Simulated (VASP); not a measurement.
# GaF (F-43m) in VASP: a series of runs

Aim: see how the results for GaF move with the level of theory and the settings. Levels: AM05, HF. Tasks: band structure.

Everything below comes from runs of VASP 6.6.1. Logs are shortened: lines on timing, memory, paths and dates and some standing lists are left out, and cuts for length are marked.

## (1) Starting point

It takes space group F-43m (No. 216, cubic). The conventional cell has a = 5.154 Å, b = 5.154 Å, c = 5.154 Å, α = 90.00°, β = 90.00°, γ = 90.00°. Around Ga (site symmetry -43m) lie 4 F at 2.23 Å. F (site symmetry -43m) is surrounded by 4 Ga at 2.23 Å.

The cell was built by a generator and needn't be a form met in nature.

## (2) Band structure, AM05

File POSCAR:

```
GaF
1.0
    0.0000000000      2.5769602800      2.5769602800
    2.5769602800      0.0000000000      2.5769602800
    2.5769602800      2.5769602800      0.0000000000
Ga F
1 1
Direct
    0.2500000000      0.2500000000      0.2500000000
    0.0000000000      0.0000000000      0.0000000000
```

File INCAR.step1:

```
PREC = Accurate ; ENCUT = 520
EDIFF = 1E-6 ; ISMEAR = -1
SIGMA = 0.05 ; LREAL = F
LASPH = T ; NELM = 100
ALGO = Normal ; ISIF = 2
LWAVE = F ; LCHARG = T
GGA = AM ; NBANDS = 17
```

File KPOINTS.step1:

```
Automatic mesh
0
Gamma
  9 9 9
```

File INCAR.step2:

```
PREC = Accurate ; ENCUT = 520
EDIFF = 1E-6 ; ISMEAR = 0
SIGMA = 0.05 ; LREAL = F
LASPH = T ; NELM = 100
ALGO = Normal ; ISIF = 2
LWAVE = F ; LCHARG = F
GGA = AM ; NBANDS = 17
ICHARG = 11
```

File KPOINTS.step2:

```
path GXWKGLUWLK,UX
20
line-mode
reciprocal
 0.0000000000  0.0000000000  0.0000000000  G
 0.5000000000  0.0000000000  0.5000000000  X

 0.5000000000  0.0000000000  0.5000000000  X
 0.5000000000  0.2500000000  0.7500000000  W

 0.5000000000  0.2500000000  0.7500000000  W
 0.3750000000  0.3750000000  0.7500000000  K

 0.3750000000  0.3750000000  0.7500000000  K
 0.0000000000  0.0000000000  0.0000000000  G

 0.0000000000  0.0000000000  0.0000000000  G
 0.5000000000  0.5000000000  0.5000000000  L

 0.5000000000  0.5000000000  0.5000000000  L
 0.6250000000  0.2500000000  0.6250000000  U

 0.6250000000  0.2500000000  0.6250000000  U
 0.5000000000  0.2500000000  0.7500000000  W

 0.5000000000  0.2500000000  0.7500000000  W
 0.5000000000  0.5000000000  0.5000000000  L

 0.5000000000  0.5000000000  0.5000000000  L
 0.3750000000  0.3750000000  0.7500000000  K

 0.6250000000  0.2500000000  0.6250000000  U
 0.5000000000  0.0000000000  0.5000000000  X
```

Potentials or basis: VASP PAW PBE potentials, release 64 (Ga_d, F).

Run with:

```console
$ cat potpaw_PBE.64/Ga_d/POTCAR potpaw_PBE.64/F/POTCAR > POTCAR
$ cp INCAR.step1 INCAR
$ cp KPOINTS.step1 KPOINTS
$ mpirun -np 1 vasp_std > vasp.out
$ cp INCAR.step2 INCAR
$ cp KPOINTS.step2 KPOINTS
$ mpirun -np 1 vasp_std > vasp.out
```

OUTCAR:

```text
PREC = Accurate
   ENCUT = 520
   EDIFF = 1E-6
   ISMEAR = 0
   LREAL = F
   LASPH = T
   NELM = 100
   ISIF = 2
   GGA = AM
   ICHARG = 11

 ion  position               nearest neighbor table
   1  0.250  0.250  0.250-   2 2.23   2 2.23   2 2.23   2 2.23
   2  0.000  0.000  0.000-   1 2.23   1 2.23   1 2.23   1 2.23

  LATTYP: Found a face centered cubic cell.
 ALAT       =     5.1539205600

  Lattice vectors:

 A1 = (   0.0000000000,   2.5769602800,   2.5769602800)
 A2 = (   2.5769602800,   0.0000000000,   2.5769602800)
 A3 = (   2.5769602800,   2.5769602800,   0.0000000000)

Analysis of symmetry for initial positions (statically):
=====================================================================
 Subroutine PRICEL returns:
 Original cell was already a primitive cell.

 Routine SETGRP: Setting up the symmetry group for a
 face centered cubic supercell.

 Subroutine GETGRP returns: Found 24 space group operations
 (whereof 24 operations were pure point group operations)
 out of a pool of 48 trial point group operations.

The static configuration has the point symmetry T_d .

Analysis of symmetry for dynamics (positions and initial velocities):
=====================================================================
 Subroutine PRICEL returns:
 Original cell was already a primitive cell.

 Routine SETGRP: Setting up the symmetry group for a
 face centered cubic supercell.

 Subroutine GETGRP returns: Found 24 space group operations
 (whereof 24 operations were pure point group operations)
 out of a pool of 48 trial point group operations.

The dynamic configuration has the point symmetry T_d .

 Subroutine INISYM returns: Found 24 space group operations
 (whereof 24 operations are pure point group operations),
 and found     1 'primitive' translations

----------------------------------------------------------------------------------------

                                     Primitive cell

  volume of cell :      34.2258

  direct lattice vectors                    reciprocal lattice vectors
     0.000000000  2.576960280  2.576960280    -0.194027050  0.194027050  0.194027050
     2.576960280  0.000000000  2.576960280     0.194027050 -0.194027050  0.194027050
     2.576960280  2.576960280  0.000000000     0.194027050  0.194027050 -0.194027050

  length of vectors
     3.644372178  3.644372178  3.644372178     0.336064708  0.336064708  0.336064708

  position of ions in fractional coordinates (direct lattice)
     0.250000000  0.250000000  0.250000000
     0.000000000  0.000000000  0.000000000

  ion indices of the primitive-cell ions
   primitive index   ion index
                 1           1
                 2           2

----------------------------------------------------------------------------------------

 KPOINTS: path GXWKGLUWLK,UX

Interpolating k-points between supplied coordinates.

 Line segments in fractional coordinates (reciprocal lattice):
    0.000000  0.000000  0.000000  ...  0.500000  0.000000  0.500000
    0.500000  0.000000  0.500000  ...  0.500000  0.250000  0.750000
    0.500000  0.250000  0.750000  ...  0.375000  0.375000  0.750000
    0.375000  0.375000  0.750000  ...  0.000000  0.000000  0.000000
    0.000000  0.000000  0.000000  ...  0.500000  0.500000  0.500000
    0.500000  0.500000  0.500000  ...  0.625000  0.250000  0.625000
    0.625000  0.250000  0.625000  ...  0.500000  0.250000  0.750000
    0.500000  0.250000  0.750000  ...  0.500000  0.500000  0.500000
    0.500000  0.500000  0.500000  ...  0.375000  0.375000  0.750000
    0.625000  0.250000  0.625000  ...  0.500000  0.000000  0.500000

 Generated    20 points on each line segment, for a total of    200 k-points:

 Following reciprocal coordinates:
            Coordinates               Weight
  0.000000  0.000000  0.000000      0.005000
  0.026316  0.000000  0.026316      0.005000
  0.052632  0.000000  0.052632      0.005000
  0.078947  0.000000  0.078947      0.005000
  0.105263  0.000000  0.105263      0.005000
  0.131579  0.000000  0.131579      0.005000
[... 16 lines left out ...]
  0.500000  0.026316  0.526316      0.005000
  0.500000  0.039474  0.539474      0.005000
 [... further k-points ...]
   k-points           NKPTS =    200   k-points in BZ     NKDIM =    200   number of bands    NBANDS=     17
   number of dos      NEDOS =    301   number of ions     NIONS =      2
   total plane-waves  NPLWV =  21952
   dimension x,y,z NGX =    28 NGY =   28 NGZ =   28
   dimension x,y,z NGXF=    56 NGYF=   56 NGZF=   56
   ions per type =               1   1
   NGX,Y,Z   is equivalent  to a cutoff of  12.77, 12.77, 12.77 a.u.
   NGXF,Y,Z  is equivalent  to a cutoff of  25.55, 25.55, 25.55 a.u.
 SYSTEM =  unknown system
   PREC   = accura    normal or accurate (medium, high low for compatibility)
   ISTART =      0    job   : 0-new  1-cont  2-samecut
   ICHARG =     11    charge: 1-file 2-atom 10-const
   ISPIN  =      1    spin polarized calculation?
   LNONCOLLINEAR =      F non collinear calculations
   LSORBIT =      F    spin-orbit coupling
   LASPH  =      T    aspherical Exc in radial PAW
   ENCUT  =  520.0 eV  38.22 Ry    6.18 a.u.   6.78  6.78  6.78*2*pi/ulx,y,z
   NELM   =    100;   NELMIN=  2; NELMDL=  0     # of ELM steps
   EDIFF  = 0.1E-05   stopping-criterion for ELM
   LREAL  =      F    real-space projection
   EDIFFG = 0.1E-04   stopping-criterion for IOM
   NSW    =      0    number of steps for IOM
   IBRION =     -1    ionic relax: 0-MD 1-quasi-New 2-CG
   NFREE  =      0    steps in history (QN), initial steepest desc. (CG)
   ISIF   =      2    stress and relaxation
   ISYM   =      2    0-nonsym 1-usesym 2-fastsym
   POTIM  = 0.5000    time-step for ionic-motion
   TEBEG  =    0.0;   TEEND  =   0.0 temperature during run
   PSTRESS=    0.0 pullay stress
   NELECT =      20.0000    total number of electrons
   NUPDOWN=      -1.0000    fix difference up-down
   EMIN   =  10.00;   EMAX   =-10.00  energy-range for DOS
   EFERMI =   0.00;   METHOD = LEGACY
   ISMEAR =     0;   SIGMA  =   0.05  broadening in eV -4-tet -1-fermi 0-gaus
   EFERMI_NEDOS =   21; number of points for ismear=-14 and -15
   IALGO  =     38    algorithm
   IMIX   =      4    mixing-type and parameters
     AMIX     =   0.40;   BMIX     =  1.00
     AMIX_MAG =   1.60;   BMIX_MAG =  1.00
  volume/ion in A,a.u.               =      17.11       115.48
  Fermi-wavevector in a.u.,A,eV,Ry     =   1.368675  2.586421 25.487415  1.873272
  Thomas-Fermi vector in A             =   2.494618
   LORBIT       =      0    0 simple, 1 ext, 2 COOP (PROOUT), +10 PAW based schemes
   GGA     = AM    functional components
   LHFCALC =     F    Hartree Fock is set to
   AEXX    =    0.0000 exact exchange contribution
   IVDW    =     0    specifies the selected vdW correction
   LEPSILON=     F    determine dielectric tensor
   LRPA    =     F    only Hartree local field effects (RPA)
 non-spin polarized calculation
 Gauss-broadening in eV      SIGMA  =   0.05
  energy-cutoff  :      520.00
  volume of cell :       34.23
 maximum number of plane-waves:       941
 NGX is ok and might be reduce to    28

 number of electron      20.0000006 magnetization

 Free energy of the ion-electron system (eV)
  ---------------------------------------------------
  ext. energy  EPLUGINS =         0.00000000
  ---------------------------------------------------
  free energy    TOTEN  =        -6.69260360 eV

  energy without entropy =       -6.69260360  energy(sigma->0) =       -6.69260360

 E-fermi :   3.3004     XC(G=0):  -9.5058

 val. band max:        3.0445587886   @ k =   0.5000   0.0000   0.5000
 cond. band min:       3.8031606091   @ k =   0.5000   0.0000   0.5000
 fundamental gap:      0.7586018205
 Fermi energy:         3.3003579388

 k-point     1 :       0.0000    0.0000    0.0000
  band No.  band energies     occupation
      1     -21.2405      2.00000
      2     -11.4632      2.00000
      3     -11.4632      2.00000
      4     -11.4632      2.00000
      5     -11.3683      2.00000
      6     -11.3683      2.00000
[... 9 lines left out ...]
     16      17.0254      0.00000
     17      17.0269      0.00000

 k-point     2 :       0.0263    0.0000    0.0263
  band No.  band energies     occupation
      1     -21.2393      2.00000
      2     -11.4626      2.00000
      3     -11.4626      2.00000
      4     -11.4625      2.00000
      5     -11.3686      2.00000
      6     -11.3682      2.00000
[... 9 lines left out ...]
     16      17.0656      0.00000
     17      17.0658      0.00000

 k-point     3 :       0.0526    0.0000    0.0526
  band No.  band energies     occupation
      1     -21.2361      2.00000
      2     -11.4608      2.00000
      3     -11.4608      2.00000
      4     -11.4607      2.00000
      5     -11.3692      2.00000
      6     -11.3677      2.00000
[... 9 lines left out ...]
     16      17.1853      0.00000
     17      17.1854      0.00000

 k-point     4 :       0.0789    0.0000    0.0789
  band No.  band energies     occupation
      1     -21.2307      2.00000
      2     -11.4578      2.00000
      3     -11.4578      2.00000
      4     -11.4577      2.00000
      5     -11.3703      2.00000
      6     -11.3669      2.00000
[... 9 lines left out ...]
     16      17.3812      0.00000
     17      17.3826      0.00000

 k-point     5 :       0.1053    0.0000    0.1053
  band No.  band energies     occupation
      1     -21.2236      2.00000
      2     -11.4538      2.00000
      3     -11.4538      2.00000
      4     -11.4535      2.00000
      5     -11.3718      2.00000
      6     -11.3659      2.00000
[... 9 lines left out ...]
     16      17.6483      0.00000
     17      17.6484      0.00000

 k-point     6 :       0.1316    0.0000    0.1316
  band No.  band energies     occupation
      1     -21.2148      2.00000
      2     -11.4487      2.00000
      3     -11.4487      2.00000
      4     -11.4482      2.00000
      5     -11.3735      2.00000
      6     -11.3645      2.00000
[... 9 lines left out ...]
     16      17.9801      0.00000
     17      17.9824      0.00000
[... 281 lines left out ...]
 k-point    21 :       0.5000    0.0000    0.5000
  band No.  band energies     occupation
      1     -21.0850      2.00000
      2     -11.4221      2.00000
      3     -11.3689      2.00000
      4     -11.3689      2.00000
      5     -11.3449      2.00000
      6     -11.3323      2.00000
[... 9 lines left out ...]
     16      22.5445      0.00000
     17      22.5507      0.00000

 k-point    22 :       0.5000    0.0132    0.5132
  band No.  band energies     occupation
      1     -21.0850      2.00000
      2     -11.4220      2.00000
      3     -11.3695      2.00000
      4     -11.3689      2.00000
      5     -11.3449      2.00000
      6     -11.3317      2.00000
[... 9 lines left out ...]
     16      22.4549      0.00000
     17      22.5370      0.00000

 k-point    23 :       0.5000    0.0263    0.5263
  band No.  band energies     occupation
      1     -21.0849      2.00000
      2     -11.4217      2.00000
      3     -11.3712      2.00000
      4     -11.3688      2.00000
      5     -11.3451      2.00000
      6     -11.3298      2.00000
[... 9 lines left out ...]
     16      22.1966      0.00000
     17      22.5197      0.00000

 k-point    24 :       0.5000    0.0395    0.5395
  band No.  band energies     occupation
      1     -21.0850      2.00000
      2     -11.4213      2.00000
      3     -11.3737      2.00000
      4     -11.3688      2.00000
      5     -11.3455      2.00000
      6     -11.3272      2.00000
[... 9 lines left out ...]
     16      21.8668      0.00000
     17      22.4677      0.00000

 [... further k-points ...]
[... 5 lines left out ...]
  --------------------------------------------------------------------------------------
  -------------------------------------------------------------------------------------
  Total        6.9899584      6.9899584      6.9899584      0.0000000      0.0000000      0.0000000
  in kB      327.2140978    327.2140978    327.2140978      0.0000000      0.0000000      0.0000000
  external PRESSURE =     327.2140978 kB  Pullay stress =       0.0000000 kB

 VOLUME and BASIS-vectors are now :
 -----------------------------------------------------------------------------
  energy-cutoff  :      520.00
  volume of cell :       34.23
      direct lattice vectors                 reciprocal lattice vectors
     0.000000000  2.576960280  2.576960280    -0.194027050  0.194027050  0.194027050
     2.576960280  0.000000000  2.576960280     0.194027050 -0.194027050  0.194027050
     2.576960280  2.576960280  0.000000000     0.194027050  0.194027050 -0.194027050

 POSITION                                       TOTAL-FORCE (eV/Angst)
 -----------------------------------------------------------------------------------
      1.28848      1.28848      1.28848        -0.000000     -0.000000     -0.000000
      0.00000      0.00000      0.00000         0.000000      0.000000      0.000000
 -----------------------------------------------------------------------------------
    total drift:                                0.000001      0.000001      0.000001

  FREE ENERGIE OF THE ION-ELECTRON SYSTEM (eV)
  ---------------------------------------------------
  free  energy   TOTEN  =        -6.6926035975 eV

  energy  without entropy=       -6.6926035975  energy(sigma->0) =       -6.69260360
```

Wall time 2 min (1 thread of Intel Xeon Platinum 8175M at 2.50GHz (Skylake/Cascade Lake), shared host); peak memory 0.23 GiB.

Results:

```yaml
Band_gap_on_the_k_mesh: 0.98 eV, direct
Band_gap_along_the_path: 0.76 eV, direct
```

Levels at the corners of the path, in eV from the valence-band top:
```tsv
point	band 8	band 9	band 10	band 11	band 12	band 13
Γ	-5.60	-5.60	-5.38	6.64	6.64	6.64
X	-6.27	-6.27	0.00	0.76	6.24	6.24
X	-6.27	-6.27	0.00	0.76	6.24	6.24
W	-6.52	-6.40	-0.01	2.10	4.03	4.96
W	-6.52	-6.40	-0.01	2.10	4.03	4.96
K	-6.63	-6.13	-0.15	1.71	4.03	6.35
K	-6.63	-6.13	-0.15	1.71	4.03	6.35
Γ	-5.60	-5.60	-5.38	6.64	6.64	6.64
Γ	-5.60	-5.60	-5.38	6.64	6.64	6.64
L	-5.84	-5.84	-1.63	1.68	6.51	6.51
L	-5.84	-5.84	-1.63	1.68	6.51	6.51
U	-6.63	-6.13	-0.15	1.71	4.03	6.35
U	-6.63	-6.13	-0.15	1.71	4.03	6.35
W	-6.52	-6.40	-0.01	2.10	4.03	4.96
W	-6.52	-6.40	-0.01	2.10	4.03	4.96
L	-5.84	-5.84	-1.63	1.68	6.51	6.51
L	-5.84	-5.84	-1.63	1.68	6.51	6.51
K	-6.63	-6.13	-0.15	1.71	4.03	6.35
U	-6.63	-6.13	-0.15	1.71	4.03	6.35
X	-6.27	-6.27	0.00	0.76	6.24	6.24
```

Caveat: the log is that of the step along the path at fixed density, whose energy, stress, charges and moments have no meaning; the PAW data sets were made with another functional, which shifts forces and pressure a little; the mesh misses the band edges, which the band path finds closer together. AM05 gaps usually lie below the measured ones, often by a third to a half.

## (3) Band structure, HF

POSCAR is that of step 2.

File INCAR.step1:

```
  PREC = Accurate
  ENCUT = 520
  EDIFF = 1E-5
  ISMEAR = -1
  SIGMA = 0.05
  LREAL = False
  LASPH = True
  NELM = 60
  ALGO = Normal
  ISIF = 2
  LWAVE = True
  LCHARG = False
  GGA = PE
```

File INCAR.step2:

```
  PREC = Accurate
  ENCUT = 520
  EDIFF = 1E-6
  ISMEAR = -1
  SIGMA = 0.05
  LREAL = False
  LASPH = True
  NELM = 60
  ALGO = Normal
  ISIF = 2
  LWAVE = False
  LCHARG = False
  GGA = PE
  LHFCALC = True
  AEXX = 1.0
  ALDAC = 0.0
  AGGAC = 0.0
  PRECFOCK = Fast
  ISTART = 1
  HFRCUT = -1
```

File KPOINTS:

```
regular mesh
0
Gamma
  5 5 5
```

File KPOINTS_OPT:

```
path GXWKGLUWLK,UX
10
line-mode
reciprocal
 0.0000000000  0.0000000000  0.0000000000  G
 0.5000000000  0.0000000000  0.5000000000  X

 0.5000000000  0.0000000000  0.5000000000  X
 0.5000000000  0.2500000000  0.7500000000  W

 0.5000000000  0.2500000000  0.7500000000  W
 0.3750000000  0.3750000000  0.7500000000  K

 0.3750000000  0.3750000000  0.7500000000  K
 0.0000000000  0.0000000000  0.0000000000  G

 0.0000000000  0.0000000000  0.0000000000  G
 0.5000000000  0.5000000000  0.5000000000  L

 0.5000000000  0.5000000000  0.5000000000  L
 0.6250000000  0.2500000000  0.6250000000  U

 0.6250000000  0.2500000000  0.6250000000  U
 0.5000000000  0.2500000000  0.7500000000  W

 0.5000000000  0.2500000000  0.7500000000  W
 0.5000000000  0.5000000000  0.5000000000  L

 0.5000000000  0.5000000000  0.5000000000  L
 0.3750000000  0.3750000000  0.7500000000  K

 0.6250000000  0.2500000000  0.6250000000  U
 0.5000000000  0.0000000000  0.5000000000  X
```

Potentials or basis: VASP PAW PBE potentials, release 64 (Ga_d, F).

Run with:

```console
$ cat potpaw_PBE.64/Ga_d/POTCAR potpaw_PBE.64/F/POTCAR > POTCAR
$ cp INCAR.step1 INCAR
$ mpirun -np 1 vasp_std > vasp.out
$ cp INCAR.step2 INCAR
$ mpirun -np 1 vasp_std > vasp.out
```

Run time: 40 min. Hardware: 1 thread of AMD EPYC 7R13 (Zen 3), shared host; peak memory 0.17 GiB.

It converged, with:

* Free energy: -15.9181 eV
* Pressure: 22.4 GPa
* Band gap along the path: 6.14 eV, direct

Levels at the corners of the path, in eV from the valence-band top:
```tsv
point	band 6	band 7	band 8	band 9	band 10	band 11	band 12	band 13	band 14
Γ	-24.80	-10.75	-10.75	-10.75	-7.48	14.22	14.22	14.22	18.45
X	-24.79	-12.66	-11.35	-11.35	0.00	6.14	12.83	13.41	13.41
X	-24.79	-12.66	-11.35	-11.35	0.00	6.14	12.83	13.41	13.41
W	-24.76	-12.43	-11.62	-11.42	-0.07	7.74	10.52	11.26	17.38
W	-24.76	-12.43	-11.62	-11.42	-0.07	7.74	10.52	11.26	17.38
K	-24.77	-12.50	-11.67	-11.22	-0.34	7.36	10.22	13.59	15.27
K	-24.77	-12.50	-11.67	-11.22	-0.34	7.36	10.22	13.59	15.27
Γ	-24.80	-10.75	-10.75	-10.75	-7.48	14.22	14.22	14.22	18.45
Γ	-24.80	-10.75	-10.75	-10.75	-7.48	14.22	14.22	14.22	18.45
L	-24.79	-12.83	-10.96	-10.96	-2.19	6.93	13.88	13.88	17.52
L	-24.79	-12.83	-10.96	-10.96	-2.19	6.93	13.88	13.88	17.51
U	-24.77	-12.50	-11.67	-11.22	-0.34	7.36	10.22	13.59	15.27
U	-24.77	-12.50	-11.67	-11.22	-0.34	7.36	10.22	13.59	15.27
W	-24.76	-12.43	-11.62	-11.42	-0.07	7.74	10.52	11.26	17.38
W	-24.76	-12.43	-11.62	-11.42	-0.07	7.74	10.52	11.26	17.38
L	-24.79	-12.83	-10.96	-10.96	-2.19	6.93	13.88	13.88	17.51
L	-24.79	-12.83	-10.96	-10.96	-2.19	6.93	13.88	13.88	17.51
K	-24.77	-12.50	-11.67	-11.22	-0.34	7.36	10.22	13.59	15.27
U	-24.77	-12.50	-11.67	-11.22	-0.34	7.36	10.22	13.59	15.27
X	-24.79	-12.66	-11.35	-11.35	0.00	6.14	12.83	13.41	13.41
```

Caveat: the k mesh is coarse (spacing up to 0.42 Å⁻¹), so the values aren't converged, least of all with exact exchange; so large a pressure means that the cell lies far from this level's equilibrium, or that cutoff or potentials fall short; the potentials were made for another functional, which shifts forces and pressure.
